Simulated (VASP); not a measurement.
The input files of a VASP run:

### POSCAR
```
NaH
1
    0.0000000000     2.3829387416     2.3829387416
    2.3829387416     0.0000000000     2.3829387416
    2.3829387416     2.3829387416     0.0000000000
Na H
1 1
Direct
  0.0000000000   0.0000000000   0.0000000000
  0.5314737424   0.4685262576   0.4685262576
```

INCAR:
```
! general
SYSTEM  =  NaH
PREC    =  Accurate
ENCUT   =  480
LREAL   =  .False.
LASPH   =  .True.

! electronic loop
EDIFF   =  1E-7
NELM    =  100
ALGO    =  Normal

! smearing
ISMEAR  =  0
SIGMA   =  0.05

! functional
GGA     =  PS

! ions
ISIF    =  2

! output
LWAVE   =  .False.
LCHARG  =  .False.
```

KPOINTS:
```
Automatic mesh
0
Gamma
10 10 10
0 0 0
```

POTCAR, in this order: Na_pv H (PBE.64 set). Program: vasp_std.

**Question.** Write an equivalent input for the unnamed code.

**Answer.** One equivalent input (not run):
Unnamed-code input:
```yaml
crystal:
  lattice:
    - [0.0000000, 2.3829387, 2.3829387]
    - [2.3829387, 0.0000000, 2.3829387]
    - [2.3829387, 2.3829387, 0.0000000]
  atoms:
    - { symbol: Na, position: [0.0000000, 0.0000000, 0.0000000] }
    - { symbol: H, position: [0.5314737, 0.4685263, 0.4685263] }
kpoints:
  mp_grid: { grid: [10, 10, 10] }
hamiltonian:
  xc: pbesol
  pseudopotentials: { kind: paw }
scf:
  occupations: { method: gaussian, width: 0.05 }
  max_iter: 100
output: { forces: true, stress: true, eigenvalues: true }
```
The two are equivalent in intent, not identical: each code has its own PAW files, so the cut-off isn't converted (ENCUT is set for VASP's; basis.ecutwfc is left out, and the unnamed code then takes the one that its files recommend); the unnamed code stops its SCF on the density residual and VASP on the energy change (EDIFF).

The compound is NaH in the rock salt structure. This cell was strained or had an atom moved on purpose.
